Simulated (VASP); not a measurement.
Method: LDA (Ceperley-Alder, Perdew-Zunger), VASP's LDA PAW potentials (set 64) (plane waves; VASP).

Input for VASP

File KPOINTS:
```
k-points along high-symmetry lines
10
Line-mode
Reciprocal
  0.000000   0.000000   0.000000 ! GAMMA
  0.500000   0.000000   0.000000 ! M

  0.500000   0.000000   0.000000 ! M
  0.333333   0.333333   0.000000 ! K

  0.333333   0.333333   0.000000 ! K
  0.000000   0.000000   0.000000 ! GAMMA

  0.000000   0.000000   0.000000 ! GAMMA
  0.000000   0.000000   0.500000 ! A

  0.000000   0.000000   0.500000 ! A
  0.500000   0.000000   0.500000 ! L

  0.500000   0.000000   0.500000 ! L
  0.333333   0.333333   0.500000 ! H

  0.333333   0.333333   0.500000 ! H
  0.000000   0.000000   0.500000 ! A

  0.500000   0.000000   0.500000 ! L
  0.500000   0.000000   0.000000 ! M

  0.333333   0.333333   0.500000 ! H
  0.333333   0.333333   0.000000 ! K
```

**INCAR**
```
SYSTEM = MoN
PREC = Accurate
ENCUT = 520
EDIFF = 1E-7
NELM = 100
ALGO = Normal
LREAL = .FALSE.
LASPH = .TRUE.
ISMEAR = 0
SIGMA = 0.05
LMAXMIX = 4
LWAVE = .FALSE.
LCHARG = .FALSE.
LORBIT = 11
ICHARG = 11
```

**POSCAR**
```
MoN
11.2442820
  0.2505177913   0.0000000000   0.0000000000
 -0.1252588957   0.2169547836   0.0000000000
  0.0000000000   0.0000000000   0.5000000128
Mo N
2 2
Direct
  0.0000000000   0.0000000000   0.0000000000
  0.0000000000   0.0000000000   0.5000000000
  0.3333330000   0.6666670000   0.2500000000
  0.6666670000   0.3333330000   0.7500000000
```

POTCAR, in this order: Mo_sv N (LDA.64 set). Program: vasp_std. Read from the step before: CHGCAR.

The run wrote:

**OSZICAR**
```
       N       E                     dE             d eps       ncg     rms          rms(c)
DAV:   1     0.384544453548E+03    0.38454E+03   -0.22924E+04  4140   0.175E+03
DAV:   2    -0.265587577383E+02   -0.41110E+03   -0.40503E+03  4687   0.510E+02
DAV:   3    -0.440788377318E+02   -0.17520E+02   -0.16945E+02  5506   0.968E+01
DAV:   4    -0.443022594780E+02   -0.22342E+00   -0.22269E+00  4372   0.100E+01
DAV:   5    -0.443076308629E+02   -0.53714E-02   -0.53674E-02  5175   0.118E+00
DAV:   6    -0.443077171013E+02   -0.86238E-04   -0.86237E-04  4463   0.145E-01
DAV:   7    -0.443077199450E+02   -0.28438E-05   -0.28439E-05  5280   0.217E-02
DAV:   8    -0.443077200287E+02   -0.83683E-07   -0.84206E-07  3623   0.328E-03
   1 F= -.44307720E+02 E0= -.44306445E+02  d E =-.255079E-02
```

**OUTCAR**
```
 val. band max:       13.2705834481   @ k =   0.2222   0.2222   0.5000

 cond. band min:      13.3020189583   @ k =   0.0000   0.0000   0.3333



 k-point     1 :       0.0000    0.0000    0.0000
  band No.  band energies     occupation
      1     -48.0036      2.00000
      2     -47.9069      2.00000
      3     -22.9985      2.00000
      4     -22.0384      2.00000
      5     -21.6830      2.00000
      6     -21.6830      2.00000
      7     -21.6004      2.00000
      8     -21.6004      2.00000
      9      -3.8981      2.00000
     10      -1.5425      2.00000
     11       4.6480      2.00000
     12       7.8582      2.00000
     13       7.8582      2.00000
     14       8.3193      2.00000
     15       9.9863      2.00000
     16      11.4725      2.00000
     17      11.4725      2.00000
     18      11.8586      2.00000
     19      11.8587      2.00000
     20      12.5202      2.00000
     21      12.5202      2.00000
     22      14.9932      0.00000
     23      15.3116      0.00000

 k-point     2 :       0.0556    0.0000    0.0000
  band No.  band energies     occupation
      1     -47.9984      2.00000
      2     -47.9019      2.00000
      3     -22.9892      2.00000
      4     -22.0331      2.00000
      5     -21.7225      2.00000
      6     -21.6915      2.00000
      7     -21.6361      2.00000
      8     -21.6082      2.00000
      9      -3.8298      2.00000
     10      -1.5766      2.00000
     11       4.7528      2.00000
     12       7.8328      2.00000
     13       7.8862      2.00000
     14       8.3714      2.00000
     15       9.6424      2.00000
     16      11.0356      2.00000
     17      11.1863      2.00000
     18      11.9588      2.00000
     19      12.0758      2.00000
     20      12.7223      2.00000
     21      12.8444      2.00000
     22      15.0127      0.00000
     23      15.2855      0.00000

 k-point     3 :       0.1111    0.0000    0.0000
  band No.  band energies     occupation
...
```

The density is held fixed in this step, so its total energy and stress have no physical meaning.

The structure was generated: MoN was put into the NiAs type type (P6_3/mmc), which need not be its known phase. It was relaxed first, which changed the volume by -30 %.
